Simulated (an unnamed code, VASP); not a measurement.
# Al2SeS (Al2SSe 3 layers, AB) in two plane-wave programs, part 2 of 2

Wanted: the spread between two codes on one cell, functional and k mesh. The cell is taken from a series of runs on this material, whose earlier steps may have relaxed, scaled, displaced or heated it; both programs get it as it stands.

VASP 6.6.1 and the unnamed code.

So far: Starting point; the unnamed code: single point, PBE with D3(BJ).

### 3. VASP: single point, PBE with D3(BJ)

Level of this step: PBE with D3(BJ); plane waves and PAW (Se, Al, S) (VASP).

The same cell, functional, mesh and smearing now go to VASP, with its own data sets.

Lines of VASP's logs that name or quote its potential files are left out.

File INCAR:

```
SYSTEM = Al2SeS
PREC = Accurate
ENCUT = 400
EDIFF = 1E-06
NELM = 120
ISMEAR = -1
SIGMA = 0.02585
LREAL = .FALSE.
ALGO = Normal
GGA = PE
IVDW = 12
NBANDS = 39
LORBIT = 11
LWAVE = .FALSE.
LCHARG = .FALSE.
ISIF = 2
LDIPOL = .TRUE.
IDIPOL = 3
DIPOL = 0.5 0.5 0.501
LVHAR = .TRUE.
LASPH = .TRUE.
GGA_COMPAT = .FALSE.
EFERMI = MIDGAP
NELMDL = -8
KPAR = 2
```

File POSCAR:

```
Al2SeS
1.0
    3.6385796146      0.0000000000      0.0000000000
   -1.8192898073      3.1511023800      0.0000000000
    0.0000000000      0.0000000000     38.8304388023
Se Al S
3 6 3
Direct
    0.3333333333      0.6666666667      0.2317769327
    0.6666666666      0.3333333334      0.4379794732
    0.3333333333      0.6666666667      0.6441993829
    1.0000000000      0.0000000000      0.2631591042
    1.0000000000      0.0000000000      0.3293159851
    0.3333333333      0.6666666667      0.4692928394
    0.3333333333      0.6666666667      0.5354174804
    1.0000000000      0.0000000000      0.6755051255
    1.0000000000      0.0000000000      0.7416810628
    0.3333333333      0.6666666667      0.3557677635
    0.6666666666      0.3333333334      0.5618450710
    0.3333333333      0.6666666667      0.7682230673
```

File KPOINTS:

```
Automatic mesh
0
Gamma
18 18 1
0 0 0
```

The projector-augmented-wave data sets are Se, Al and S (PBE family, release 64).

Launch:

```
> mpirun -np 2 vasp_std
```

Numbers of over 12 decimals in the logs are rounded to 6 here.

The program printed:

```text
[banner, memory and clock lines left out]
running    2 mpi-ranks, on    1 nodes
 distrk:  each k-point on    1 cores,    2 groups
 distr:  one band on    1 cores,    1 groups

 POSCAR found type information on POSCAR SeAlS
 POSCAR found :  3 types and      12 ions
 LDA part: xc-table for (Slater+PW92), standard interpolation
 POSCAR, INCAR and KPOINTS ok, starting setup
 FFT: planning ... GRIDC
 FFT: planning ... GRID_SOFT
 FFT: planning ... GRID
 WAVECAR not read
 entering main loop
       N       E                     dE             d eps       ncg     rms          rms(c)
DAV:   1     0.273339922209E+03    0.27334E+03   -0.16835E+04  2886   0.874E+02
DAV:   2    -0.191202470455E+02   -0.29246E+03   -0.28207E+03  4014   0.175E+02
DAV:   3    -0.544460868935E+02   -0.35326E+02   -0.34977E+02  3494   0.644E+01
DAV:   4    -0.558582321496E+02   -0.14121E+01   -0.14079E+01  3854   0.147E+01
DAV:   5    -0.559058756230E+02   -0.47643E-01   -0.47622E-01  3787   0.276E+00
DAV:   6    -0.559085086906E+02   -0.26331E-02   -0.26327E-02  4486   0.626E-01
DAV:   7    -0.559085690326E+02   -0.60342E-04   -0.60339E-04  3968   0.827E-02
DAV:   8    -0.559085712857E+02   -0.22531E-05   -0.22530E-05  4030   0.144E-02    0.127E+01
DAV:   9    -0.548483716879E+02    0.10602E+01   -0.18270E+00  3268   0.434E+00    0.830E+00
DAV:  10    -0.546855548354E+02    0.16282E+00   -0.13204E+00  3425   0.383E+00    0.187E+00
DAV:  11    -0.546672638270E+02    0.18291E-01   -0.16135E-01  3566   0.153E+00    0.854E-01
DAV:  12    -0.546680072333E+02   -0.74341E-03   -0.17306E-02  3510   0.587E-01    0.464E-01
DAV:  13    -0.546670336336E+02    0.97360E-03   -0.41145E-03  3538   0.314E-01    0.410E-01
DAV:  14    -0.546671538734E+02   -0.12024E-03   -0.34411E-03  3542   0.223E-01    0.159E-01
[...]
DAV:  23    -0.546675206349E+02   -0.25482E-04   -0.19205E-06  2674   0.416E-03    0.507E-03
DAV:  24    -0.546675253882E+02   -0.47534E-05   -0.48266E-07  2467   0.290E-03    0.155E-03
DAV:  25    -0.546675306808E+02   -0.52925E-05   -0.30946E-07  2317   0.224E-03    0.990E-04
DAV:  26    -0.546675329278E+02   -0.22471E-05   -0.15533E-07  2389   0.125E-03    0.650E-04
DAV:  27    -0.546675351263E+02   -0.21985E-05   -0.39476E-08  2170   0.681E-04    0.400E-04
DAV:  28    -0.546675378545E+02   -0.27282E-05   -0.84685E-08  2314   0.789E-04    0.359E-04
DAV:  29    -0.546675393548E+02   -0.15003E-05   -0.38659E-08  2058   0.470E-04    0.225E-04
DAV:  30    -0.546675400046E+02   -0.64977E-06   -0.10115E-08  2030   0.230E-04
   1 F= -.57727758E+02 E0= -.57727758E+02  d E =-.153733E-13
```

Hardware: 2 MPI ranks of AMD EPYC 7R43 (Zen 3), shared host.

OUTCAR, selected parts (step 3):

```text
ion  position               nearest neighbor table
   1  0.333  0.667  0.232-   4 2.43   4 2.43   4 2.43
   2  0.667  0.333  0.438-   6 2.43   6 2.43   6 2.43
   3  0.333  0.667  0.644-   8 2.43   8 2.43   8 2.43
   4  0.000  0.000  0.263-   1 2.43   1 2.43   1 2.43   5 2.57
   5  0.000  0.000  0.329-  10 2.34  10 2.34  10 2.34   4 2.57
   6  0.333  0.667  0.469-   2 2.43   2 2.43   2 2.43   7 2.57
   7  0.333  0.667  0.535-  11 2.34  11 2.34  11 2.34   6 2.57
   8  0.000  0.000  0.676-   3 2.43   3 2.43   3 2.43   9 2.57
   9  0.000  0.000  0.742-  12 2.34  12 2.34  12 2.34   8 2.57
  10  0.333  0.667  0.356-   5 2.34   5 2.34   5 2.34
  11  0.667  0.333  0.562-   7 2.34   7 2.34   7 2.34
  12  0.333  0.667  0.768-   9 2.34   9 2.34   9 2.34

  LATTYP: Found a hexagonal cell.
 ALAT       =     3.6385796146
 C/A-ratio  =    10.6718672986

 Subroutine GETGRP returns: Found  6 space group operations
 (whereof  6 operations were pure point group operations)

The static configuration has the point symmetry C_3v.

 Found     37 irreducible k-points:

   k-points           NKPTS =     37   k-points in BZ     NKDIM =     37   number of bands    NBANDS=     39

   dimension x,y,z NGX =    24 NGY =   24 NGZ =  256
   dimension x,y,z NGXF=    48 NGYF=   48 NGZF=  512

   ENCUT  =  400.0 eV  29.40 Ry    5.42 a.u.   5.93  5.93 63.32*2*pi/ulx,y,z

   NELECT =      54.0000    total number of electrons

 k-points in reciprocal lattice and weights: Automatic mesh
   0.00000000  0.00000000  0.00000000       0.003
   0.05555556  0.00000000  0.00000000       0.019
   0.11111111  0.00000000  0.00000000       0.019
   0.16666667  0.00000000  0.00000000       0.019
   0.22222222  0.00000000  0.00000000       0.019
   0.27777778  0.00000000  0.00000000       0.019
   0.33333333  0.00000000  0.00000000       0.019
   0.38888889  0.00000000  0.00000000       0.019
   0.44444444  0.00000000  0.00000000       0.019
[...]
0.33333333  0.27777778  0.00000000       0.037
   0.33333333  0.33333333  0.00000000       0.006

 dipolmoment           0.000000      0.000000      0.008467 electrons x Angstroem

 average (electrostatic) potential at core
       1 -57.4828       2 -57.4560       3 -57.4214       4 -79.7950       5 -80.1461
       6 -79.7559       7 -80.0982       8 -79.7203       9 -80.0513      10 -91.1786
      11 -91.1291      12 -91.0677

 E-fermi :   0.8955

 k-point     1 :       0.0000    0.0000    0.0000
  band No.  band energies     occupation
    ...
     23      -0.4926      2.00000
     24      -0.4567      2.00000
     25      -0.4567      2.00000
     26      -0.3995      2.00000
     27       0.0989      2.00000
     28       2.8372      0.00000
     29       3.0400      0.00000
     30       3.2568      0.00000
     31       3.8386      0.00000
     32       3.9493      0.00000
    ...

 k-point     2 :       0.0556    0.0000    0.0000
  band No.  band energies     occupation
    ...
     23      -0.5560      2.00000
     24      -0.5438      2.00000
     25      -0.5078      2.00000
     26      -0.3297      2.00000
     27       0.1126      2.00000
     28       3.0280      0.00000
     29       3.2151      0.00000
     30       3.4253      0.00000
     31       4.0461      0.00000
     32       4.1610      0.00000
    ...

 k-point     3 :       0.1111    0.0000    0.0000
  band No.  band energies     occupation
    ...
     23      -0.6838      2.00000
     24      -0.6479      2.00000
     25      -0.6112      2.00000
     26      -0.2665      2.00000
     27       0.1193      2.00000
     28       3.4421      0.00000
     29       3.5908      0.00000
     30       3.7784      0.00000
     31       4.2557      0.00000
     32       4.3275      0.00000
    ...

 Edisp (eV)   -3.06022

  Total      -0.12343    -0.12343    -0.07189    -0.00000    -0.00000    -0.00000
  in kB      -0.44418    -0.44418    -0.25872    -0.00000    -0.00000    -0.00000
  external pressure =       -0.38 kB  Pullay stress =        0.00 kB

  energy-cutoff  :      400.00
  volume of cell :      445.21
      direct lattice vectors                 reciprocal lattice vectors
     3.638579615  0.000000000  0.000000000     0.274832519  0.158674629  0.000000000
    -1.819289807  3.151102380  0.000000000     0.000000000  0.317349257  0.000000000
     0.000000000  0.000000000 38.830438802     0.000000000  0.000000000  0.025752993

 POSITION                                       TOTAL-FORCE (eV/Angst)
 -----------------------------------------------------------------------------------
     -0.00000      2.10073      9.00000         0.000000     -0.000000     -0.006196
      1.81929      1.05037     17.00694        -0.000000     -0.000000     -0.006943
     -0.00000      2.10073     25.01454        -0.000000      0.000000     -0.006498
      0.00000      0.00000     10.21858         0.000000     -0.000000      0.006490
      0.00000      0.00000     12.78748         0.000000     -0.000000      0.010944
     -0.00000      2.10073     18.22285         0.000000     -0.000000      0.007661
     -0.00000      2.10073     20.79050        -0.000000     -0.000000      0.010679
      0.00000      0.00000     26.23016         0.000000     -0.000000      0.006686
      0.00000      0.00000     28.79980         0.000000     -0.000000      0.010203
     -0.00000      2.10073     13.81462         0.000000     -0.000000     -0.011268
      1.81929      1.05037     21.81669        -0.000000      0.000000     -0.011177
     -0.00000      2.10073     29.83044         0.000000     -0.000000     -0.010582
 -----------------------------------------------------------------------------------
    total drift:                                0.000001     -0.000001     -0.000501

  FREE ENERGIE OF THE ION-ELECTRON SYSTEM (eV)
  ---------------------------------------------------
  free  energy   TOTEN  =       -57.7277575741 eV

  energy  without entropy=      -57.7277575741  energy(sigma->0) =      -57.72775757

 vacuum level on the upper side and lower side of the slab         5.842         5.709

 total charge
# of ion       s       p       d       tot
------------------------------------------
    1        1.460   2.438   0.032   3.931
    2        1.461   2.440   0.033   3.934
    3        1.461   2.440   0.033   3.934
    4        0.414   0.365   0.000   0.779
    5        0.403   0.353   0.000   0.756
    6        0.414   0.366   0.000   0.780
    7        0.403   0.353   0.000   0.756
    8        0.414   0.366   0.000   0.780
    9        0.403   0.352   0.000   0.755
   10        1.334   2.434   0.000   3.768
   11        1.334   2.434   0.000   3.769
   12        1.333   2.433   0.000   3.766
--------------------------------------------------
tot         10.836  16.774   0.099  27.710

[... 3 further parts left out ...]
```

### 4. Differences

Known differences besides the potentials themselves: the data sets hold 84 valence electrons in the unnamed code (on its default PAW (the set named soft_2) files) and 54 in VASP; the cutoff is 420 eV in the unnamed code and 400 eV in VASP. Total energies have different zeros and are not compared.

Compared:

```
              quantity  unnamed  VASP  difference
gap on the k mesh (eV)   1.531  1.549      -0.018
```

A gap on the mesh is an upper bound, since the band edges may lie between its points. Where the cell holds vacuum, a pressure given here is an average over it and none of the material.

### 5. Outcome

```
difference in gap on the k mesh (single point, PBE with D3(BJ)) : -0.018 eV
```

In words: The difference in gap on the k mesh is -0.018 eV (single point, PBE with D3(BJ)), within the 0.08 eV picked in this series as the mark of a large difference. The data sets hold unlike numbers of valence electrons (84 in the unnamed code and 54 in VASP), so part of the differences may come from the potentials. Such differences can come from data sets, numerical settings and the points named under the comparisons, not from the functional's error against experiment.

[Lines on the potential files, build, host, timing and source positions are cut from VASP's logs without a mark.]

[Logs are printed without paths, hosts, clocks, repeated set-up lines and the standing remarks that a program may print on its own settings, such as how far it seeks lower states.]

[Hosts, paths, dates, database ids (printed as entryN), source tags and the programs' standing remarks are cut or masked in the printed files.]

[VASP runs that did not converge can be left out without a line of their own.]
